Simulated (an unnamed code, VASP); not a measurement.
# WSe2 (armchair WSe2 ribbon N=6 bare edges): VASP beside the unnamed code, part 2 of 3

Aim: how closely do two programs agree when they are given the same cell, functional and k mesh? Of the first pair: The structure shown is the start of the unnamed-code relaxation below; VASP solves that cell, so the two are compared at the walk's first step.

VASP 6.6.1 and the unnamed code.

So far: The starting structure; the unnamed code: relaxation, PBE.

## Step 3: VASP: single point, PBE, start cell, pair 1

Level of this step: PBE, zero-moment start; plane waves and PAW (W, Se) (VASP).

The same cell, functional, mesh and smearing now go to VASP, with its own data sets.

Lines of VASP's logs that name or quote its potential files are left out.

The input, INCAR:

```
SYSTEM = WSe2
PREC = Accurate
ENCUT = 520
EDIFF = 1E-06
NELM = 200
ISMEAR = -1
SIGMA = 0.05
LREAL = .FALSE.
ALGO = Normal
GGA = PE
NBANDS = 81
ISPIN = 2
MAGMOM = -0 0 0 0 0 -0 0 0 -0 -0 0 0 0 0 -0 -0 0 0
LASPH = .TRUE.
LMAXMIX = 4
LORBIT = 11
LWAVE = .FALSE.
LCHARG = .FALSE.
ISIF = 2
GGA_COMPAT = .FALSE.
KPAR = 4
```

The input, POSCAR:

```
WSe2
1.0
   15.3000000000      0.0000000000      0.0000000000
    0.0000000000     10.3600000000      0.0000000000
    0.0000000000      0.0000000000      5.7504090000
W Se
6 12
Direct
    0.2287581699      0.5000000000      0.0000000000
    0.4457516340      0.5000000000      0.0000000000
    0.6627450980      0.5000000000      0.0000000000
    0.3372549020      0.5000000000      0.4999999130
    0.5542483660      0.5000000000      0.4999999130
    0.7712418301      0.5000000000      0.4999999130
    0.2287581699      0.6621621622      0.3333333333
    0.2287581699      0.3378378378      0.3333333333
    0.4457516340      0.6621621622      0.3333333333
    0.4457516340      0.3378378378      0.3333333333
    0.6627450980      0.6621621622      0.3333333333
    0.6627450980      0.3378378378      0.3333333333
    0.3372549020      0.6621621622      0.8333332464
    0.3372549020      0.3378378378      0.8333332464
    0.5542483660      0.6621621622      0.8333332464
    0.5542483660      0.3378378378      0.8333332464
    0.7712418301      0.6621621622      0.8333332464
    0.7712418301      0.3378378378      0.8333332464
```

The input, KPOINTS:

```
Automatic mesh
0
Gamma
1 1 14
0 0 0
```

PAW data sets: W and Se (PBE family, release 64).

Command:

```
$ mpirun -np 4 vasp_std
```

Numbers of over 12 decimals in the logs are rounded to 6 here.

The program printed:

```text
[banner, memory and clock lines left out]
running    4 mpi-ranks, on    1 nodes
 distrk:  each k-point on    1 cores,    4 groups
 distr:  one band on    1 cores,    1 groups

 POSCAR found type information on POSCAR W Se
 POSCAR found :  2 types and      18 ions
|                                                                             |
|               ----> ADVICE to this user running VASP <----                  |
|                                                                             |
|     You have a (more or less) 'large supercell' and for larger cells it     |
|     might be more efficient to use real-space projection operators.         |
|     Therefore, try LREAL= Auto in the INCAR file.                           |
|     Mind: For very accurate calculation, you might also keep the            |
|     reciprocal projection scheme (i.e. LREAL=.FALSE.).                      |
|                                                                             |

 LDA part: xc-table for (Slater+PW92), standard interpolation
 POSCAR, INCAR and KPOINTS ok, starting setup
 FFT: planning ... GRIDC
 FFT: planning ... GRID_SOFT
 FFT: planning ... GRID
 WAVECAR not read
 entering main loop
       N       E                     dE             d eps       ncg     rms          rms(c)
DAV:   1     0.675145761188E+03    0.67515E+03   -0.37767E+04  2592   0.103E+03
DAV:   2    -0.305720510889E+02   -0.70572E+03   -0.66248E+03  3677   0.197E+02
DAV:   3    -0.127730443459E+03   -0.97158E+02   -0.95609E+02  3192   0.781E+01
DAV:   4    -0.130841553679E+03   -0.31111E+01   -0.30772E+01  3456   0.154E+01
DAV:   5    -0.130920981229E+03   -0.79428E-01   -0.79158E-01  3616   0.229E+00    0.475E+01
DAV:   6    -0.125745423846E+03    0.51756E+01   -0.37864E+01  3744   0.163E+01    0.224E+01
DAV:   7    -0.131974759868E+03   -0.62293E+01   -0.61277E+01  4123   0.305E+01    0.202E+01
DAV:   8    -0.122569526539E+03    0.94052E+01   -0.90961E+00  3534   0.123E+01    0.112E+01
DAV:   9    -0.121076143701E+03    0.14934E+01   -0.19546E+00  3147   0.534E+00    0.391E+00
DAV:  10    -0.120888613995E+03    0.18753E+00   -0.59439E-01  3359   0.223E+00    0.244E+00
DAV:  11    -0.120813531519E+03    0.75082E-01   -0.13454E-01  3639   0.104E+00    0.128E+00
DAV:  12    -0.120804183385E+03    0.93481E-02   -0.17955E-02  3110   0.428E-01    0.738E-01
DAV:  13    -0.120800869143E+03    0.33142E-02   -0.87146E-03  3043   0.262E-01    0.307E-01
DAV:  14    -0.120799880928E+03    0.98822E-03   -0.76144E-03  3683   0.242E-01    0.174E-01
[...]
DAV:  18    -0.120800439158E+03   -0.12204E-03   -0.43515E-05  2900   0.202E-02    0.140E-02
DAV:  19    -0.120800584844E+03   -0.14569E-03   -0.28202E-05  3106   0.160E-02    0.810E-03
DAV:  20    -0.120800638035E+03   -0.53191E-04   -0.13090E-05  3192   0.104E-02    0.103E-02
DAV:  21    -0.120800652716E+03   -0.14681E-04   -0.38292E-06  2904   0.556E-03    0.561E-03
DAV:  22    -0.120800663352E+03   -0.10635E-04   -0.34601E-06  2776   0.369E-03    0.323E-03
DAV:  23    -0.120800668639E+03   -0.52873E-05   -0.16018E-06  2424   0.238E-03    0.323E-03
DAV:  24    -0.120800672041E+03   -0.34024E-05   -0.17969E-06  2360   0.211E-03    0.312E-03
DAV:  25    -0.120800672775E+03   -0.73373E-06   -0.37354E-07  1808   0.110E-03
   1 F= -.12080067E+03 E0= -.12077930E+03  d E =-.427509E-01  mag=     0.0106
```

From OUTCAR (step 3):

```text
ion  position               nearest neighbor table
   1  0.229  0.500  0.000-   7 2.55   8 2.55  13 2.55  14 2.55   4 3.32   2 3.32   4 3.32
   2  0.446  0.500  0.000-   9 2.55  10 2.55  13 2.55  14 2.55  15 2.55  16 2.55   4 3.32   5 3.32
                             3 3.32   1 3.32   4 3.32   5 3.32
   3  0.663  0.500  0.000-  11 2.55  12 2.55  15 2.55  16 2.55  17 2.55  18 2.55   5 3.32   6 3.32
                             2 3.32   5 3.32   6 3.32
   4  0.337  0.500  0.500-   9 2.55  10 2.55   7 2.55   8 2.55  13 2.55  14 2.55   2 3.32   1 3.32
                             5 3.32   2 3.32   1 3.32
   5  0.554  0.500  0.500-  11 2.55  12 2.55   9 2.55  10 2.55  15 2.55  16 2.55   3 3.32   2 3.32
                             4 3.32   6 3.32   3 3.32   2 3.32
   6  0.771  0.500  0.500-  11 2.55  12 2.55  17 2.55  18 2.55   3 3.32   5 3.32   3 3.32
   7  0.229  0.662  0.333-   4 2.55   1 2.55
   8  0.229  0.338  0.333-   4 2.55   1 2.55
   9  0.446  0.662  0.333-   4 2.55   5 2.55   2 2.55
  10  0.446  0.338  0.333-   4 2.55   5 2.55   2 2.55
  11  0.663  0.662  0.333-   5 2.55   6 2.55   3 2.55
  12  0.663  0.338  0.333-   5 2.55   6 2.55   3 2.55
  13  0.337  0.662  0.833-   4 2.55   2 2.55   1 2.55
  14  0.337  0.338  0.833-   4 2.55   2 2.55   1 2.55
  15  0.554  0.662  0.833-   5 2.55   3 2.55   2 2.55
  16  0.554  0.338  0.833-   5 2.55   3 2.55   2 2.55
  17  0.771  0.662  0.833-   6 2.55   3 2.55
  18  0.771  0.338  0.833-   6 2.55   3 2.55

  LATTYP: Found a simple orthorhombic cell.
 ALAT       =     5.7504090000
 B/A-ratio  =     1.8016109811
 C/A-ratio  =     2.6606803099

 Subroutine GETGRP returns: Found  4 space group operations
 (whereof  2 operations were pure point group operations)

The static configuration has the point symmetry C_1h.
 The point group associated with its full space group is C_2v.

 Found      8 irreducible k-points:

   k-points           NKPTS =      8   k-points in BZ     NKDIM =      8   number of bands    NBANDS=     81

   dimension x,y,z NGX =   120 NGY =   80 NGZ =   48
   dimension x,y,z NGXF=   240 NGYF=  160 NGZF=   96

   ENCUT  =  520.0 eV  38.22 Ry    6.18 a.u.  28.45 19.26 10.69*2*pi/ulx,y,z

   NELECT =     108.0000    total number of electrons

 k-points in reciprocal lattice and weights: Automatic mesh
   0.00000000  0.00000000  0.00000000       0.071
   0.00000000  0.00000000  0.07142857       0.143
   0.00000000  0.00000000  0.14285714       0.143
   0.00000000  0.00000000  0.21428571       0.143
   0.00000000  0.00000000  0.28571429       0.143
   0.00000000  0.00000000  0.35714286       0.143
   0.00000000  0.00000000  0.42857143       0.143
   0.00000000  0.00000000  0.50000000       0.071

 average (electrostatic) potential at core
       1 -47.1629       2 -46.9511       3 -46.8296       4 -46.8296       5 -46.9511
       6 -47.1629       7 -58.6434       8 -58.6434       9 -59.3186      10 -59.3186
      11 -59.4204      12 -59.4204      13 -59.4204      14 -59.4204      15 -59.3186
      16 -59.3186      17 -58.6434      18 -58.6434

 E-fermi :  -0.6872

 spin component 1
 k-point     1 :       0.0000    0.0000    0.0000
  band No.  band energies     occupation
    ...
     50      -1.5061      1.00000
     51      -1.1732      0.99994
     52      -1.0745      0.99957
     53      -0.9064      0.98767
     54      -0.7723      0.84578
     55      -0.5561      0.06772
     56      -0.5308      0.04198
     57      -0.2961      0.00040
     58      -0.2452      0.00014
     59       0.0019      0.00000
    ...

 k-point     2 :       0.0000    0.0000    0.0714
  band No.  band energies     occupation
    ...
     50      -1.5151      1.00000
     51      -1.1755      0.99994
     52      -1.0664      0.99949
     53      -0.9018      0.98650
     54      -0.7580      0.80461
     55      -0.5920      0.12960
     56      -0.5436      0.05350
     57      -0.3160      0.00060
     58      -0.2528      0.00017
     59       0.0441      0.00000
    ...

 k-point     3 :       0.0000    0.0000    0.1429
  band No.  band energies     occupation
    ...
     50      -1.5443      1.00000
     51      -1.1812      0.99995
     52      -1.0444      0.99921
     53      -0.9249      0.99145
     54      -0.7976      0.90092
     55      -0.5910      0.12743
     56      -0.5333      0.04403
     57      -0.3633      0.00154
     58      -0.2708      0.00024
     59       0.1269      0.00000
    ...

 k-point     4 :       0.0000    0.0000    0.2143
  band No.  band energies     occupation
    ...
     50      -1.5894      1.00000
     51      -1.1895      0.99996
     52      -1.0222      0.99877
     53      -0.9887      0.99760
     54      -0.9145      0.98950
     55      -0.5033      0.02463
     56      -0.4671      0.01211
     57      -0.4079      0.00374
     58      -0.2871      0.00033
     59       0.1940      0.00000
    ...

 k-point     5 :       0.0000    0.0000    0.2857
  band No.  band energies     occupation
    ...
     50      -1.5998      1.00000
     51      -1.1985      0.99996
     52      -1.0454      0.99923
     53      -1.0244      0.99882
     54      -1.0234      0.99880
     55      -0.4195      0.00470
     56      -0.4020      0.00332
     57      -0.3841      0.00232
     58      -0.2926      0.00037
     59       0.2231      0.00000
    ...

 k-point     6 :       0.0000    0.0000    0.3571
  band No.  band energies     occupation
    ...
     50      -1.6207      1.00000
     51      -1.1997      0.99996
     52      -1.0912      0.99969
     53      -1.0737      0.99956
     54      -1.0568      0.99938
     55      -0.3924      0.00274
     56      -0.3152      0.00059
     57      -0.3148      0.00058
     58      -0.2911      0.00036
     59       0.2188      0.00000
    ...

  Total       -4.6855826     -5.4905388    -14.6172459      0.0000000      0.0000000      0.0000000
  in kB       -8.2361502     -9.6510736    -25.6936742      0.0000000      0.0000000      0.0000000
  external PRESSURE =     -14.5269660 kB  Pullay stress =       0.0000000 kB

  energy-cutoff  :      520.00
  volume of cell :      911.49
      direct lattice vectors                 reciprocal lattice vectors
    15.300000000  0.000000000  0.000000000     0.065359477  0.000000000  0.000000000
     0.000000000 10.360000000  0.000000000     0.000000000  0.096525097  0.000000000
     0.000000000  0.000000000  5.750409000     0.000000000  0.000000000  0.173900674

 POSITION                                       TOTAL-FORCE (eV/Angst)
 -----------------------------------------------------------------------------------
      3.50000      5.18000      0.00000         2.271189     -0.000000      1.466933
      6.82000      5.18000      0.00000         0.053828     -0.000000     -0.205295
     10.14000      5.18000      0.00000        -0.082155     -0.000000      0.677805
      5.16000      5.18000      2.87520         0.082155     -0.000000      0.677805
      8.48000      5.18000      2.87520        -0.053828     -0.000000     -0.205295
     11.80000      5.18000      2.87520        -2.271189     -0.000000      1.466933
      3.50000      6.86000      1.91680        -0.585965     -0.640389     -0.852470
      3.50000      3.50000      1.91680        -0.585965      0.640389     -0.852470
      6.82000      6.86000      1.91680         0.015627     -0.045531      0.034829
      6.82000      3.50000      1.91680         0.015627      0.045531      0.034829
     10.14000      6.86000      1.91680         0.526317     -0.179976     -0.152081
     10.14000      3.50000      1.91680         0.526317      0.179976     -0.152081
      5.16000      6.86000      4.79201        -0.526317     -0.179976     -0.152081
      5.16000      3.50000      4.79201        -0.526317      0.179976     -0.152081
      8.48000      6.86000      4.79201        -0.015627     -0.045531      0.034829
      8.48000      3.50000      4.79201        -0.015627      0.045531      0.034829
     11.80000      6.86000      4.79201         0.585965     -0.640389     -0.852470
     11.80000      3.50000      4.79201         0.585965      0.640389     -0.852470
 -----------------------------------------------------------------------------------
    total drift:                               -0.000699      0.000000      0.002450

  FREE ENERGIE OF THE ION-ELECTRON SYSTEM (eV)
  ---------------------------------------------------
  free  energy   TOTEN  =      -120.8006727750 eV

  energy  without entropy=     -120.7579218489  energy(sigma->0) =     -120.77929731

 total charge
# of ion       s       p       d       tot
------------------------------------------
    1        0.518   0.382   3.969   4.869
    2        0.528   0.597   4.133   5.258
    3        0.535   0.593   4.103   5.232
    4        0.535   0.593   4.103   5.232
    5        0.528   0.597   4.133   5.258
    6        0.518   0.382   3.969   4.869
    7        1.471   2.305   0.039   3.815
    8        1.471   2.305   0.039   3.815
    9        1.478   2.333   0.066   3.877
   10        1.478   2.333   0.066   3.877
   11        1.477   2.318   0.067   3.863
   12        1.477   2.318   0.067   3.863
   13        1.477   2.318   0.067   3.863
   14        1.477   2.318   0.067   3.863
   15        1.478   2.333   0.066   3.877
   16        1.478   2.333   0.066   3.877
   17        1.471   2.305   0.039   3.815
   18        1.471   2.305   0.039   3.815
--------------------------------------------------
tot         20.864  30.970  25.100  76.935

 magnetization (x)
# of ion       s       p       d       tot
------------------------------------------
    1        0.001   0.000   0.008   0.009
    2       -0.000  -0.000  -0.001  -0.001
    3       -0.000  -0.000  -0.001  -0.001
    4       -0.000  -0.000  -0.001  -0.001
    5       -0.000  -0.000  -0.001  -0.001
    6        0.001   0.000   0.008   0.009
    7        0.000  -0.000   0.000  -0.000
    8        0.000  -0.000   0.000  -0.000
    9       -0.000  -0.000  -0.000  -0.000
   10       -0.000  -0.000  -0.000  -0.000
   11        0.000  -0.000   0.000  -0.000
   12        0.000  -0.000   0.000  -0.000
   13        0.000  -0.000   0.000  -0.000
   14        0.000  -0.000   0.000  -0.000
   15       -0.000  -0.000  -0.000  -0.000
   16       -0.000  -0.000  -0.000  -0.000
   17        0.000  -0.000   0.000  -0.000
   18        0.000  -0.000   0.000  -0.000
--------------------------------------------------
tot          0.002  -0.003   0.012   0.011

[... 6 further parts left out ...]
```

This run allows spin, but its moments start at zero, where symmetry between the spins tends to hold them, although W can carry a moment.

## Step 4: Side by side

Known differences besides the potentials themselves: the data sets hold 276 valence electrons in the unnamed code (on its default PAW (the set named soft_2) files) and 108 in VASP; the cutoff is 420 eV in the unnamed code and 520 eV in VASP. Total energies have different zeros and are not compared.

Forces on 8 of the 18 atoms, those with the largest forces and the largest differences (eV/Å; atoms numbered as in POSCAR):

```csv
atom,"unnamed code x, y, z","VASP x, y, z"
W1,"2.211, 0.000, 1.453","2.271, 0.000, 1.467"
W3,"-0.067, 0.000, 0.647","-0.082, 0.000, 0.678"
W6,"-2.211, 0.000, 1.453","-2.271, 0.000, 1.467"
Se7,"-0.606, -0.602, -0.832","-0.586, -0.640, -0.852"
Se8,"-0.606, 0.602, -0.832","-0.586, 0.640, -0.852"
Se11,"0.521, -0.123, -0.152","0.526, -0.180, -0.152"
Se17,"0.606, -0.602, -0.832","0.586, -0.640, -0.852"
Se18,"0.606, 0.602, -0.832","0.586, 0.640, -0.852"
```

The forces differ by 28 meV/Å r.m.s., which is 4.3 % of the r.m.s. force of 0.651 eV/Å (both taken over all components). Moments aren't recorded for both runs of this pair, so they may hold unlike magnetic states.

## Step 5: Other set-ups

Further runs change the set-up of one program: the unnamed code's method, potentials or start, or VASP's data sets, cutoff or form of LDA. The table gives that difference for each run.

```
                                                          run  r.m.s. force difference (meV/Å)
                                                     as above                               28
VASP with the data sets W and Se_sv_GW and a cutoff of 620 eV                               40
```

## Step 6: unnamed code: relaxation, PBE

This run makes the geometry at which the two programs are then compared. The cell compared in this pair holds 900.89 Å³, against 911.49 Å³ for the pair before.

The structure compared here is the end of the unnamed-code relaxation.

This is the run of step 2 again, met here at its other cell.

(Part 2 of 3 ends here.)

[Lines on the potential files, build, host, timing and source positions are cut from VASP's logs without a mark.]

[Logs are printed without paths, hosts, clocks, repeated set-up lines and the standing remarks that a program may print on its own settings, such as how far it seeks lower states.]

[Hosts, paths, dates, database ids (printed as entryN), source tags and the programs' standing remarks are cut or masked in the printed files.]

[VASP runs that did not converge can be left out without a line of their own.]
